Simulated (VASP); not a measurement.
# GW-BSE spectrum of CuI (Marshite)

What does the electron-hole attraction do to the spectrum of CuI (Marshite)? The cell is of the zinc-blende type, one of the forms listed for this formula. The start is a cell from a database of measured crystal structures.

Calculated with VASP 6.6.1; LDA, spin-orbit coupling; plane waves and PAW (I_GW, Cu_GW), in the first sound run; inputs show where later runs differ.

The database entry behind the starting cell differs from later determinations by our own check (about 0.15 % long (mineral sample)), so it need not match the best structure at ambient conditions.

### 1. The starting structure

The structure is cubic, space group F-43m (No. 216). Conventional cell: a = 6.063 Å, b = 6.063 Å, c = 6.063 Å, α = 90.00°, β = 90.00°, γ = 90.00°. Nearest to I lie 4 Cu at 2.63 Å. Nearest to Cu lie 4 I at 2.63 Å. Farther neighbours and most contacts between anions are not listed.

Coordinates:

```cif
data_structure
_symmetry_space_group_name_H-M 'F-43m'
_symmetry_Int_Tables_number 216
_cell_length_a 6.0630
_cell_length_b 6.0630
_cell_length_c 6.0630
_cell_angle_alpha 90.000
_cell_angle_beta 90.000
_cell_angle_gamma 90.000
_cell_volume 222.88
loop_
_atom_site_label
_atom_site_type_symbol
_atom_site_symmetry_multiplicity
_atom_site_Wyckoff_symbol
_atom_site_fract_x
_atom_site_fract_y
_atom_site_fract_z
_atom_site_occupancy
I1 I 4 a 0.00000 0.00000 0.00000 1
Cu1 Cu 4 c 0.25000 0.25000 0.25000 1
```

### 2. Ground state

The orbitals come from a self-consistent LDA run with a tight EDIFF and a narrow smearing. KPOINTS_OPT adds the bands along a path, which shows whether the mesh holds the band edges.

File INCAR:

```
SYSTEM = CuI
PREC = Accurate
ENCUT = 440
EDIFF = 1E-08
NELM = 100
ISMEAR = 0
SIGMA = 0.01
LREAL = .FALSE.
ALGO = Normal
GGA = CA
LNONCOLLINEAR = .TRUE.
MAGMOM = 0 0 0 0 0 0
NBANDS = 30
GGA_COMPAT = .FALSE.
LASPH = .TRUE.
LSORBIT = .TRUE.
LMAXMIX = 4
LORBIT = 11
LWAVE = .TRUE.
LCHARG = .FALSE.
KPAR = 8
```

File POSCAR:

```
CuI
1.0
    0.0000000000      3.0315000000      3.0315000000
    3.0315000000      0.0000000000      3.0315000000
    3.0315000000      3.0315000000      0.0000000000
I Cu
1 1
Direct
    0.0000000000      0.0000000000      0.0000000000
    0.7500000000      0.7500000000      0.7500000000
```

File KPOINTS:

```
Automatic mesh
0
Gamma
6 6 6
0 0 0
```

File KPOINTS_OPT:

```
Line mode
12
Line-mode
Reciprocal
  0.00000000   0.00000000   0.00000000 GAMMA
  0.50000000   0.00000000   0.50000000 X

  0.50000000   0.00000000   0.50000000 X
  0.50000000   0.25000000   0.75000000 W

  0.50000000   0.25000000   0.75000000 W
  0.37500000   0.37500000   0.75000000 K

  0.37500000   0.37500000   0.75000000 K
  0.00000000   0.00000000   0.00000000 GAMMA

  0.00000000   0.00000000   0.00000000 GAMMA
  0.50000000   0.50000000   0.50000000 L

  0.50000000   0.50000000   0.50000000 L
  0.62500000   0.25000000   0.62500000 U

  0.62500000   0.25000000   0.62500000 U
  0.50000000   0.25000000   0.75000000 W

  0.50000000   0.25000000   0.75000000 W
  0.50000000   0.50000000   0.50000000 L

  0.50000000   0.50000000   0.50000000 L
  0.37500000   0.37500000   0.75000000 K

  0.62500000   0.25000000   0.62500000 U
  0.50000000   0.00000000   0.50000000 X
```

Potentials, in the order of the species: I_GW and Cu_GW (LDA family, release 64).

The run is started by

```bash
> mpirun -np 8 vasp_ncl
```

Output:

```text
[banner, memory and clock lines left out]
running    8 mpi-ranks, on    1 nodes
 distrk:  each k-point on    1 cores,    8 groups
 distr:  one band on    1 cores,    1 groups

 POSCAR found type information on POSCAR I Cu
 POSCAR found :  2 types and       2 ions
|                                                                             |
|           W    W    AA    RRRRR   N    N  II  N    N   GGGG   !!!           |
|           W    W   A  A   R    R  NN   N  II  NN   N  G    G  !!!           |
|           W    W  A    A  R    R  N N  N  II  N N  N  G       !!!           |
|           W WW W  AAAAAA  RRRRR   N  N N  II  N  N N  G  GGG   !            |
|           WW  WW  A    A  R   R   N   NN  II  N   NN  G    G                |
|           W    W  A    A  R    R  N    N  II  N    N   GGGG   !!!           |
|                                                                             |
|     For optimal performance we recommend to set                             |
|       NCORE = 2 up to number-of-cores-per-socket                            |
|     NCORE specifies how many cores store one orbital (NPAR=cpu/NCORE).      |
|     This setting can greatly improve the performance of VASP for DFT.       |
|     The default, NCORE=1 might be grossly inefficient on modern             |
|     multi-core architectures or massively parallel machines. Do your        |
|     Unfortunately you need to use the default for GW and RPA                |
|     calculations (for HF NCORE is supported but not extensively tested      |
|     yet).                                                                   |
|                                                                             |

 LDA part: xc-table for (Slater(with rela. corr.)+CA(PZ))
 , standard interpolation
 POSCAR, INCAR and KPOINTS ok, starting setup
 FFT: planning ... GRIDC
 FFT: planning ... GRID_SOFT
 FFT: planning ... GRID
 WAVECAR not read
 entering main loop
       N       E                     dE             d eps       ncg     rms          rms(c)
DAV:   1     0.123180535912E+03    0.12318E+03   -0.69263E+03  1320   0.951E+02
DAV:   2     0.707375914791E+00   -0.12247E+03   -0.10721E+03  1512   0.283E+02
DAV:   3    -0.685817959139E+01   -0.75656E+01   -0.74013E+01  1676   0.734E+01
DAV:   4    -0.735191519539E+01   -0.49374E+00   -0.49295E+00  2120   0.195E+01
DAV:   5    -0.735805764849E+01   -0.61425E-02   -0.61416E-02  1732   0.216E+00    0.436E+00
DAV:   6    -0.728197265604E+01    0.76085E-01   -0.32019E+00  1642   0.362E+01    0.772E+00
DAV:   7    -0.711666754490E+01    0.16531E+00   -0.61130E-01  1704   0.198E+01    0.261E+00
DAV:   8    -0.710837983705E+01    0.82877E-02   -0.11694E-01  1936   0.628E+00    0.613E-01
DAV:   9    -0.710461704172E+01    0.37628E-02   -0.14128E-02  2104   0.212E+00    0.173E-01
DAV:  10    -0.710439577372E+01    0.22127E-03   -0.11514E-03  2116   0.466E-01    0.473E-02
DAV:  11    -0.710437063223E+01    0.25141E-04   -0.23995E-04  2148   0.163E-01    0.156E-02
DAV:  12    -0.710437099914E+01   -0.36691E-06   -0.33218E-05  1814   0.765E-02    0.117E-02
DAV:  13    -0.710436944605E+01    0.15531E-05   -0.60169E-06  1928   0.547E-02    0.219E-03
DAV:  14    -0.710436951529E+01   -0.69244E-07   -0.70968E-07  1696   0.649E-03    0.975E-04
DAV:  15    -0.710436952382E+01   -0.85270E-08   -0.29085E-08  1856   0.176E-03
   1 F= -.71043695E+01 E0= -.71043695E+01  d E =-.549794E-57  mag=    -0.0000    -0.0000     0.0000
 Start KPOINTS_OPT (optional k-point list driver)
k-point batch [1-22\120]
       N       E                     dE             ncg
DAV:   1     0.287978850590E+04   -0.57485E+04     1336
DAV:   2     0.159084036172E+03   -0.27207E+04     1492
DAV:   3    -0.667392880391E+01   -0.16576E+03     1706
DAV:   4    -0.172108658313E+02   -0.10537E+02     2188
DAV:   5    -0.173433818223E+02   -0.13252E+00     1730
DAV:   6    -0.173484480659E+02   -0.50662E-02     2058
DAV:   7    -0.173485783601E+02   -0.13029E-03     1842
DAV:   8    -0.173485835261E+02   -0.51660E-05     2012
DAV:   9    -0.173485836935E+02   -0.16739E-06     1832
DAV:  10    -0.173485837005E+02   -0.70643E-08     1354
[...]
k-point batch [111-120\120]
       N       E                     dE             ncg
DAV:   1     0.714940561456E+04   -0.41682E+04      616
DAV:   2     0.597427003835E+04   -0.11751E+04      696
DAV:   3     0.590977024336E+04   -0.64500E+02      800
DAV:   4     0.590564327134E+04   -0.41270E+01     1008
DAV:   5     0.590560366783E+04   -0.39604E-01      770
DAV:   6     0.590560180192E+04   -0.18659E-02      972
DAV:   7     0.590560175199E+04   -0.49925E-04      814
DAV:   8     0.590560174977E+04   -0.22244E-05      980
DAV:   9     0.590560174970E+04   -0.65867E-07      810
DAV:  10     0.590560174970E+04   -0.28003E-08      676
 writing wavefunctions
```

Elapsed: 1.9 min, on 8 MPI ranks of AMD EPYC 7R43, shared host; peak memory 2.2 GiB; 15 min of CPU time.

The logs omit lines about the potential files and the build; timing stands in the text.

Parts of OUTCAR (step 2):

```text
ion  position               nearest neighbor table
   1  0.000  0.000  0.000-   2 2.63   2 2.63   2 2.63   2 2.63
   2  0.750  0.750  0.750-   1 2.63   1 2.63   1 2.63   1 2.63

  LATTYP: Found a face centered cubic cell.
 ALAT       =     6.0630000000

 Subroutine GETGRP returns: Found 24 space group operations
 (whereof 24 operations were pure point group operations)

The static configuration has the point symmetry T_d .

 Found     22 irreducible k-points:

   k-points           NKPTS =     22   k-points in BZ     NKDIM =     22   number of bands    NBANDS=     30

   dimension x,y,z NGX =    30 NGY =   30 NGZ =   30
   dimension x,y,z NGXF=    60 NGYF=   60 NGZF=   60

   ENCUT  =  440.0 eV  32.34 Ry    5.69 a.u.   7.33  7.33  7.33*2*pi/ulx,y,z

   NELECT =      18.0000    total number of electrons

 k-points in reciprocal lattice and weights: Automatic mesh
   0.00000000  0.00000000  0.00000000       0.005
   0.16666667  0.00000000  0.00000000       0.019
  -0.16666667  0.00000000  0.00000000       0.019
   0.33333333  0.00000000  0.00000000       0.019
  -0.33333333  0.00000000  0.00000000       0.019
   0.50000000  0.00000000  0.00000000       0.019
   0.16666667  0.16666667  0.00000000       0.028
   0.33333333  0.16666667  0.00000000       0.056
  -0.33333333 -0.16666667  0.00000000       0.056
[...]
-0.33333333  0.33333333  0.16666667       0.111
  -0.33333333  0.50000000  0.16666667       0.056

 average (electrostatic) potential at core
       1 -93.4922       2 -55.3676

 E-fermi :   3.9734

 k-point     1 :       0.0000    0.0000    0.0000
  band No.  band energies     occupation
    ...
     14       3.4007      1.00000
     15       3.8629      1.00000
     16       3.8629      1.00000
     17       3.8629      1.00000
     18       3.8629      1.00000
     19       4.6563      0.00000
     20       4.6563      0.00000
     21       8.5044      0.00000
     22       8.5044      0.00000
     23       8.5913      0.00000
    ...

 k-point     2 :       0.1667    0.0000    0.0000
  band No.  band energies     occupation
    ...
     14       2.7784      1.00000
     15       3.3773      1.00000
     16       3.3773      1.00000
     17       3.6153      1.00000
     18       3.6654      1.00000
     19       5.6401      0.00000
     20       5.6401      0.00000
     21       8.5093      0.00000
     22       8.5093      0.00000
     23       8.8760      0.00000
    ...

 k-point     3 :      -0.1667    0.0000    0.0000
  band No.  band energies     occupation
    ...
     14       2.7784      1.00000
     15       3.3773      1.00000
     16       3.3773      1.00000
     17       3.6153      1.00000
     18       3.6654      1.00000
     19       5.6401      0.00000
     20       5.6401      0.00000
     21       8.5093      0.00000
     22       8.5093      0.00000
     23       8.8760      0.00000
    ...

  Total       -1.6148527     -1.6148527     -1.6148527      0.0000000      0.0000000     -0.0000000
  in kB      -46.4345000    -46.4345000    -46.4345000      0.0000000      0.0000000     -0.0000000
  external PRESSURE =     -46.4345000 kB  Pullay stress =       0.0000000 kB

  energy-cutoff  :      440.00
  volume of cell :       55.72
      direct lattice vectors                 reciprocal lattice vectors
     0.000000000  3.031500000  3.031500000    -0.164934851  0.164934851  0.164934851
     3.031500000  0.000000000  3.031500000     0.164934851 -0.164934851  0.164934851
     3.031500000  3.031500000  0.000000000     0.164934851  0.164934851 -0.164934851

 POSITION                                       TOTAL-FORCE (eV/Angst)
 -----------------------------------------------------------------------------------
      0.00000      0.00000      0.00000        -0.000000     -0.000000     -0.000000
      4.54725      4.54725      4.54725         0.000000      0.000000      0.000000
 -----------------------------------------------------------------------------------
    total drift:                               -0.000000     -0.000000     -0.000000

  FREE ENERGIE OF THE ION-ELECTRON SYSTEM (eV)
  ---------------------------------------------------
  free  energy   TOTEN  =        -7.1043695238 eV

  energy  without entropy=       -7.1043695238  energy(sigma->0) =       -7.10436952

 Spin-Orbit-Coupling matrix elements
 Ion:    1  E_soc:     -0.3322250
 Ion:    2  E_soc:     -0.0115979

 total charge
# of ion       s       p       d       f       tot
--------------------------------------------------
    1        1.599   3.074   0.068   0.000   4.741
    2        0.332   0.262   9.269   0.003   9.867
--------------------------------------------------
tot          1.931   3.336   9.337   0.003  14.608

 magnetization (x)
# of ion       s       p       d       f       tot
--------------------------------------------------
    1        0.000   0.000   0.000   0.000   0.000
    2        0.000   0.000   0.000  -0.000   0.000
--------------------------------------------------
tot          0.000   0.000   0.000  -0.000   0.000

 magnetization (y)
# of ion       s       p       d       f       tot
--------------------------------------------------
    1        0.000   0.000  -0.000   0.000  -0.000
    2        0.000   0.000   0.000   0.000   0.000
--------------------------------------------------
tot          0.000   0.000   0.000   0.000   0.000

 magnetization (z)
# of ion       s       p       d       f       tot
--------------------------------------------------
    1       -0.000  -0.000   0.000   0.000  -0.000
    2       -0.000   0.000  -0.000  -0.000  -0.000
--------------------------------------------------
tot         -0.000  -0.000  -0.000  -0.000  -0.000

[... 3 further parts left out ...]
```

This step gave:

```
free energy (TOTEN)               : -7.104 eV
Fermi energy                      : 3.973 eV
pressure                          : -4.643 GPa
least gap on mesh and path        : 0.7933 eV
least direct gap on mesh and path : 0.7933 eV
```

The spin moment in the PAW sphere vanishes on all atoms.

On-site spin-orbit energy by atom:

| atom | on-site spin-orbit energy (eV) |
| --- | --- |
| I1 | -0.332 |
| Cu2 | -0.012 |

The highest empty bands on the path are converged less tightly, to about 0.1 eV. Electronic bands along the path, in eV, zero at the valence-band top; v1 is the highest filled band, c1 the lowest empty one:

| point | v4 | v3 | v2 | v1 | c1 | c2 | c3 | c4 |
| --- | --- | --- | --- | --- | --- | --- | --- | --- |
| Γ | 0.00 | 0.00 | 0.00 | 0.00 | 0.79 | 0.79 | 4.64 | 4.64 |
| 0.55 of the way | -1.24 | -1.24 | -1.09 | -1.09 | 2.93 | 2.93 | 3.10 | 3.10 |
| X | -1.76 | -1.76 | -1.62 | -1.62 | 2.44 | 2.44 | 2.67 | 2.67 |
| 0.45 of the way | -1.81 | -1.76 | -1.58 | -1.51 | 2.98 | 3.03 | 3.14 | 3.26 |
| W | -1.82 | -1.81 | -1.50 | -1.42 | 4.02 | 4.41 | 4.48 | 4.50 |
| 0.45 of the way | -1.85 | -1.74 | -1.49 | -1.41 | 3.43 | 3.57 | 4.31 | 4.54 |
| K | -1.83 | -1.66 | -1.47 | -1.40 | 2.84 | 2.85 | 4.28 | 4.50 |
| 0.55 of the way | -1.19 | -1.11 | -0.51 | -0.46 | 2.62 | 2.77 | 4.55 | 4.63 |
| Γ | 0.00 | 0.00 | 0.00 | 0.00 | 0.79 | 0.79 | 4.64 | 4.64 |
| 0.45 of the way | -0.61 | -0.61 | -0.40 | -0.34 | 1.96 | 1.96 | 4.99 | 4.99 |
| L | -0.96 | -0.96 | -0.81 | -0.81 | 1.88 | 1.88 | 5.22 | 5.22 |
| 0.45 of the way | -1.38 | -1.35 | -1.10 | -1.06 | 2.74 | 2.85 | 4.63 | 4.67 |
| U | -1.83 | -1.66 | -1.47 | -1.40 | 2.84 | 2.85 | 4.28 | 4.50 |
| 0.45 of the way | -1.86 | -1.72 | -1.49 | -1.41 | 3.26 | 3.37 | 4.30 | 4.53 |
| W | -1.82 | -1.81 | -1.50 | -1.42 | 4.02 | 4.41 | 4.48 | 4.50 |
| 0.45 of the way | -1.60 | -1.54 | -1.27 | -1.21 | 3.29 | 3.48 | 4.41 | 4.41 |
| L | -0.96 | -0.96 | -0.81 | -0.81 | 1.88 | 1.88 | 5.22 | 5.22 |
| 0.45 of the way | -1.38 | -1.35 | -1.10 | -1.06 | 2.74 | 2.85 | 4.63 | 4.67 |
| K | -1.83 | -1.66 | -1.47 | -1.40 | 2.84 | 2.85 | 4.28 | 4.50 |
| jump to U | -1.83 | -1.66 | -1.47 | -1.40 | 2.84 | 2.85 | 4.28 | 4.50 |
| 0.45 of the way | -1.84 | -1.67 | -1.60 | -1.55 | 2.62 | 2.63 | 3.19 | 3.31 |
| X | -1.76 | -1.76 | -1.62 | -1.62 | 2.44 | 2.44 | 2.67 | 2.67 |

Of the projections kept (I, Cu), the largest for each band there; the rest of the weight can lie on other orbitals:

| point | v4 | v3 | v2 | v1 | c1 | c2 | c3 | c4 |
| --- | --- | --- | --- | --- | --- | --- | --- | --- |
| Γ | Cu 0.58 | Cu 0.58 | Cu 0.58 | Cu 0.58 | Cu 0.52 | Cu 0.52 | Cu 0.63 | Cu 0.63 |
| X | Cu 0.94 | Cu 0.94 | Cu 0.91 | Cu 0.91 | Cu 0.63 | Cu 0.63 | Cu 0.66 | Cu 0.66 |
| W | Cu 0.98 | Cu 0.99 | Cu 0.92 | Cu 0.94 | I 0.52 | I 0.65 | I 0.54 | I 0.63 |
| K | Cu 0.94 | Cu 0.97 | Cu 0.87 | Cu 0.88 | Cu 0.63 | Cu 0.63 | I 0.57 | I 0.59 |
| Γ | Cu 0.58 | Cu 0.58 | Cu 0.58 | Cu 0.58 | Cu 0.52 | Cu 0.52 | Cu 0.63 | Cu 0.63 |
| L | Cu 0.77 | Cu 0.77 | Cu 0.67 | Cu 0.67 | Cu 0.62 | Cu 0.62 | Cu 0.57 | Cu 0.57 |

The cell has a gap of 0.793 eV on mesh and path and a pressure of -4.6 GPa, which holds the misfit of the given cell and coordinates with this functional, and any error of cutoff, mesh and data sets.

### 3. Empty bands

ALGO = Exact makes the empty bands from the converged ground state in one step. LOPTICS writes the k-derivatives of the orbitals (WAVEDER), which give the long-wavelength limit of the screening.

File INCAR:

```
SYSTEM = CuI
PREC = Accurate
ENCUT = 440
ISMEAR = 0
SIGMA = 0.01
LREAL = .FALSE.
GGA = CA
LNONCOLLINEAR = .TRUE.
MAGMOM = 0 0 0 0 0 0
NBANDS = 256
GGA_COMPAT = .FALSE.
LASPH = .TRUE.
LSORBIT = .TRUE.
LMAXMIX = 4
ALGO = Exact
NELM = 1
LWAVE = .TRUE.
LCHARG = .FALSE.
LOPTICS = .TRUE.
NEDOS = 1000
CSHIFT = 0.1
```

POSCAR is that of step 2.

KPOINTS is that of step 2.

The run is started by

```bash
> mpirun -np 8 vasp_ncl
```

Output:

```text
[banner, memory and clock lines left out]
running    8 mpi-ranks, on    1 nodes
 distrk:  each k-point on    8 cores,    1 groups
 distr:  one band on    1 cores,    8 groups

 POSCAR found type information on POSCAR I Cu
 POSCAR found :  2 types and       2 ions
 [... a notice as in an earlier step ...]

 LDA part: xc-table for (Slater(with rela. corr.)+CA(PZ))
 , standard interpolation
 found WAVECAR, reading the header
  number of bands has changed, file:    30 present:   256
  trying to continue reading WAVECAR, but it might fail
 POSCAR, INCAR and KPOINTS ok, starting setup
 FFT: planning ... GRIDC
 FFT: planning ... GRID_SOFT
 FFT: planning ... GRID
 reading WAVECAR
 random initialization beyond band           30
 the WAVECAR file was read successfully
 initial charge from wavefunction
 entering main loop
       N       E                     dE             d eps       ncg     rms          rms(c)
DIA:   1    -0.710436953034E+01   -0.71044E+01    0.00000E+00     0   0.000E+00
   1 F= -.71043695E+01 E0= -.71043695E+01  d E =-.419262E-25  mag=     0.0000     0.0000    -0.0000
 writing wavefunctions
 optical routines
 imaginary and real dielectric function
 recalculating local potential from charge density
 direction            1
 direction            2
 direction            3
```

Wall time 4.2 min (8 MPI ranks); peak memory 3.8 GiB; 34 min of CPU time.

OUTCAR, selected parts (step 3):

```text
The static configuration has the point symmetry T_d .

 Found     22 irreducible k-points:

   k-points           NKPTS =     22   k-points in BZ     NKDIM =     22   number of bands    NBANDS=    256

   NELECT =      18.0000    total number of electrons

 E-fermi :   3.9327

 k-point     1 :       0.0000    0.0000    0.0000
  band No.  band energies     occupation
    ...
     14       3.4008      1.00000
     15       3.8630      1.00000
     16       3.8630      1.00000
     17       3.8630      1.00000
     18       3.8630      1.00000
     19       4.6563      0.00000
     20       4.6563      0.00000
     21       8.5044      0.00000
     22       8.5044      0.00000
     23       8.5913      0.00000
    ...

 k-point     2 :       0.1667    0.0000    0.0000
  band No.  band energies     occupation
    ...
     14       2.7786      1.00000
     15       3.3774      1.00000
     16       3.3774      1.00000
     17       3.6154      1.00000
     18       3.6655      1.00000
     19       5.6401      0.00000
     20       5.6401      0.00000
     21       8.5093      0.00000
     22       8.5093      0.00000
     23       8.8760      0.00000
    ...

  Total       -1.6216000     -1.6216000     -1.6216000      0.0000000      0.0000000     -0.0000000
  in kB      -46.6285165    -46.6285165    -46.6285165      0.0000000      0.0000000     -0.0000000
  external PRESSURE =     -46.6285165 kB  Pullay stress =       0.0000000 kB

  FREE ENERGIE OF THE ION-ELECTRON SYSTEM (eV)
  ---------------------------------------------------
  free  energy   TOTEN  =        -7.1043695303 eV

  energy  without entropy=       -7.1043695303  energy(sigma->0) =       -7.10436953

 plasma frequency squared (from intraband transitions) (eV^2)
  --------------------------------------------------------------------------------------
       0.000       0.000       0.000
       0.000       0.000      -0.000
       0.000      -0.000       0.000

 Spin-Orbit-Coupling matrix elements
 Ion:    1  E_soc:     -0.3322302
 Ion:    2  E_soc:     -0.0115981

[... 8 parts as in an earlier step ...]

[... 5 further parts left out ...]
```

The gap is read on the k-mesh alone, so it is an upper bound where the band edges lie off the mesh.

Numbers from this step:

```yaml
gap_on_the_k_mesh: 0.7933 eV
least_direct_gap_on_the_k_mesh: 0.7933 eV
```

WAVECAR now holds 256 bands for 18 electrons. Its independent-particle dielectric tensor has xx, yy, zz = 9.1, 9.1, 9.1 on this mesh, which isn't tested for convergence in mesh or bands and lacks local fields.

(Continued in part 2 of 3.)

[Lines on the potential files, build, host, timing and source positions are cut from VASP's logs without a mark.]

[Logs are printed without paths, hosts, clocks, repeated set-up lines and the standing remarks that a program may print on its own settings, such as how far it seeks lower states.]

[Hosts, paths, dates, database ids (printed as entryN), source tags and the programs' standing remarks are cut or masked in the printed files.]

[Pressures printed for these runs are not shown converged in the cutoff: they can be off by several GPa and have the wrong sign.]

[In band tables of VASP the shares of atoms and orbitals are scaled to a sum of 1 inside the atoms' spheres.]
